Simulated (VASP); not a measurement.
Consider the following.

```
CELL_PARAMETERS angstrom
     10.93707     0.00000     0.00000
      0.00000    10.93707     0.00000
      0.00000     0.00000    10.93707
ATOMIC_POSITIONS crystal
  Si 0.50000 0.00000 0.00000
  Si 0.62500 0.12500 0.12500
  Si 0.75000 0.25000 0.00000
  Si 0.87500 0.37500 0.12500
  Si 0.75000 0.00000 0.25000
  Si 0.87500 0.12500 0.37500
  Si 0.00000 0.00000 0.00000
  Si 0.12500 0.12500 0.12500
  Si 0.25000 0.25000 0.00000
  Si 0.37500 0.37500 0.12500
  Si 0.50000 0.50000 0.00000
  Si 0.62500 0.62500 0.12500
  Si 0.75000 0.75000 0.00000
  Si 0.87500 0.87500 0.12500
  Si 0.25000 0.00000 0.25000
  Si 0.37500 0.12500 0.37500
  Si 0.50000 0.25000 0.25000
  Si 0.62057 0.37168 0.37634
  Si 0.75000 0.50000 0.25000
  Si 0.87500 0.62500 0.37500
  Si 0.50000 0.00000 0.50000
  Si 0.62500 0.12500 0.62500
  Si 0.75000 0.25000 0.50000
  Si 0.87500 0.37500 0.62500
  Si 0.75000 0.00000 0.75000
  Si 0.87500 0.12500 0.87500
  Si 0.00000 0.50000 0.00000
  Si 0.12500 0.62500 0.12500
  Si 0.25000 0.75000 0.00000
  Si 0.37500 0.87500 0.12500
  Si 0.00000 0.25000 0.25000
  Si 0.12500 0.37500 0.37500
  Si 0.25000 0.50000 0.25000
  Si 0.37072 0.62222 0.37282
  Si 0.50000 0.75000 0.25000
  Si 0.62500 0.87500 0.37500
  Si 0.00000 0.00000 0.50000
  Si 0.12500 0.12500 0.62500
  Si 0.25000 0.25000 0.50000
  Si 0.37826 0.37049 0.62154
  Si 0.62763 0.62226 0.62447
  Si 0.75000 0.75000 0.50000
  Si 0.87500 0.87500 0.62500
  Si 0.25000 0.00000 0.75000
  Si 0.37500 0.12500 0.87500
  Si 0.50000 0.25000 0.75000
  Si 0.62500 0.37500 0.87500
  Si 0.75000 0.50000 0.75000
  Si 0.87500 0.62500 0.87500
  Si 0.00000 0.75000 0.25000
  Si 0.12500 0.87500 0.37500
  Si 0.00000 0.50000 0.50000
  Si 0.12500 0.62500 0.62500
  Si 0.25000 0.75000 0.50000
  Si 0.37500 0.87500 0.62500
  Si 0.00000 0.25000 0.75000
  Si 0.12500 0.37500 0.87500
  Si 0.25000 0.50000 0.75000
  Si 0.37500 0.62500 0.87500
  Si 0.50000 0.75000 0.75000
  Si 0.62500 0.87500 0.87500
  Si 0.00000 0.75000 0.75000
  Si 0.12500 0.87500 0.87500
  P  0.49807 0.50037 0.49645
```
Cell charge -1.

Computed with PBE GGA, VASP's PBE PAW potentials (set 64) (plane waves; VASP 6.6.1). Numerical set-up: PREC = Normal, LREAL = Auto, ISYM = 0, NELECT = 258.0, EDIFF = 1E-5, 400 eV cut-off, 1×1×1 Γ-centred mesh, Gaussian smearing of 0.050 eV, potentials Si P.

The cell is charged, with a uniform compensating background. The supercell is sampled at Γ alone, which is coarse: total energies, pressure and levels can be off, energies of defects by several tenths of an eV.

The ions are relaxed. Give the cell that the relaxation ends in.

```
CELL_PARAMETERS angstrom
     10.93707     0.00000     0.00000
      0.00000    10.93707     0.00000
      0.00000     0.00000    10.93707
ATOMIC_POSITIONS crystal
  Si 0.49996 0.99973 0.99968
  Si 0.62560 0.12610 0.12627
  Si 0.74977 0.25011 0.00061
  Si 0.87351 0.37437 0.12638
  Si 0.74966 0.00034 0.25021
  Si 0.87322 0.12634 0.37439
  Si 0.00000 0.99994 0.00000
  Si 0.12555 0.12555 0.12557
  Si 0.25013 0.25004 0.99918
  Si 0.37425 0.37410 0.12532
  Si 0.49997 0.50005 0.99983
  Si 0.62564 0.62554 0.12576
  Si 0.74977 0.74968 0.99952
  Si 0.87435 0.87435 0.12560
  Si 0.25003 0.99899 0.25000
  Si 0.37416 0.12516 0.37416
  Si 0.49936 0.25012 0.25033
  Si 0.62668 0.37270 0.37298
  Si 0.74917 0.50016 0.25072
  Si 0.87414 0.62554 0.37422
  Si 0.49998 0.99967 0.49998
  Si 0.62578 0.12525 0.62573
  Si 0.74924 0.25047 0.50053
  Si 0.87445 0.37414 0.62564
  Si 0.74996 0.99908 0.74988
  Si 0.87444 0.12556 0.87442
  Si 0.99979 0.50001 0.99964
  Si 0.12627 0.62557 0.12609
  Si 0.25024 0.74959 0.00031
  Si 0.37444 0.87329 0.12615
  Si 0.99916 0.25000 0.25017
  Si 0.12534 0.37402 0.37432
  Si 0.25010 0.49916 0.25013
  Si 0.37228 0.62701 0.37238
  Si 0.50030 0.74926 0.25046
  Si 0.62563 0.87402 0.37430
  Si 0.99975 0.00001 0.49990
  Si 0.12649 0.12616 0.62562
  Si 0.25048 0.25022 0.49938
  Si 0.37328 0.37274 0.62654
  Si 0.62694 0.62650 0.62658
  Si 0.74941 0.74921 0.49952
  Si 0.87369 0.87328 0.62555
  Si 0.25029 0.00029 0.74970
  Si 0.37438 0.12626 0.87333
  Si 0.50060 0.25034 0.74935
  Si 0.62571 0.37419 0.87437
  Si 0.74936 0.49931 0.74927
  Si 0.87331 0.62561 0.87338
  Si 0.00040 0.74959 0.25009
  Si 0.12610 0.87342 0.37438
  Si 0.99990 0.50006 0.49998
  Si 0.12583 0.62550 0.62569
  Si 0.25033 0.74940 0.50031
  Si 0.37435 0.87398 0.62561
  Si 0.00066 0.25004 0.74974
  Si 0.12644 0.37438 0.87335
  Si 0.25090 0.50005 0.74902
  Si 0.37433 0.62550 0.87400
  Si 0.49968 0.74894 0.74908
  Si 0.62554 0.87315 0.87340
  Si 0.99957 0.74962 0.74984
  Si 0.12564 0.87434 0.87440
  P  0.49963 0.49994 0.49936
```
Cell charge -1.

How much energy does the relaxation gain?

The energy (σ→0) changes by -3.1 meV/atom, in 10 ionic steps.

The cell is a supercell with a defect, built from Si (diamond): P_Si, charge -1. The run is not spin-polarised, so no state with unpaired spins was tried.
